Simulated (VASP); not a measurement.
Method: PBE GGA, VASP's PBE PAW potentials (set 64) (plane waves; VASP).

A VASP calculation is set up with these files.

**POSCAR**
```
Mo
1
    2.5964100000     0.0000000000     0.0000000000
    0.0000000000     2.5964100000     0.0000000000
    0.0000000000     0.0000000000    17.7893000000
Mo
4
Direct
  0.0000000000   0.0000000000   0.2810680000
  0.0000000000   0.0000000000   0.4270210000
  0.0000000000   0.0000000000   0.5729790000
  0.0000000000   0.0000000000   0.7189320000
```

INCAR:
```
! general
SYSTEM   =  Mo
PREC     =  Accurate
ENCUT    =  300
LREAL    =  .FALSE.
LASPH    =  .TRUE.

! electronic loop
EDIFF    =  1E-6
NELM     =  100
ALGO     =  Normal
LMAXMIX  =  4

! smearing
ISMEAR   =  -1
SIGMA    =  0.1

! functional
GGA      =  PE

! ions
ISIF     =  2

! output
LWAVE    =  .FALSE.
LCHARG   =  .FALSE.
```

KPOINTS:
```
Automatic
0
Gamma
  4 4 1
```

POTCAR, in this order: Mo_sv (PBE.64 set). Program: vasp_std.

The cell holds a wide vacuum, so values per volume refer to the whole cell. Gaps are read on the run's mesh, which can miss a band edge.

Problem. Estimate the energy per atom (σ→0), largest force, band gap (on the k-mesh).

Solution. 
- energy per atom (σ→0) = -9.210 eV/atom
- band gap (on the k-mesh) = none (metal, semimetal or under 0.01 eV)
- largest force = 0.683 eV/Å

OSZICAR:
```
...
DAV:  14    -0.369433666627E+02   -0.28910E-04   -0.41950E-04   503   0.125E-01    0.273E-02
DAV:  15    -0.369437254660E+02   -0.35880E-03   -0.48800E-04   444   0.904E-02    0.236E-02
DAV:  16    -0.369438278890E+02   -0.10242E-03   -0.41775E-05   488   0.301E-02    0.297E-02
DAV:  17    -0.369439333496E+02   -0.10546E-03   -0.61891E-05   478   0.426E-02    0.420E-03
DAV:  18    -0.369439426971E+02   -0.93475E-05   -0.72320E-06   374   0.142E-02    0.512E-03
DAV:  19    -0.369439449076E+02   -0.22105E-05   -0.51616E-06   338   0.128E-02    0.246E-03
DAV:  20    -0.369439449003E+02    0.73005E-08   -0.38937E-07   247   0.339E-03
   1 F= -.36943945E+02 E0= -.36838169E+02  d E =-.211552E+00
```

The cell is a hypothetical four-layer film of simple-cubic Mo with vacuum, not a cut of the stable bcc metal, and its atoms weren't relaxed. The 4×4×1 mesh is coarse for a metal with so small a cell, so the energy and forces hold for this mesh and aren't converged values.
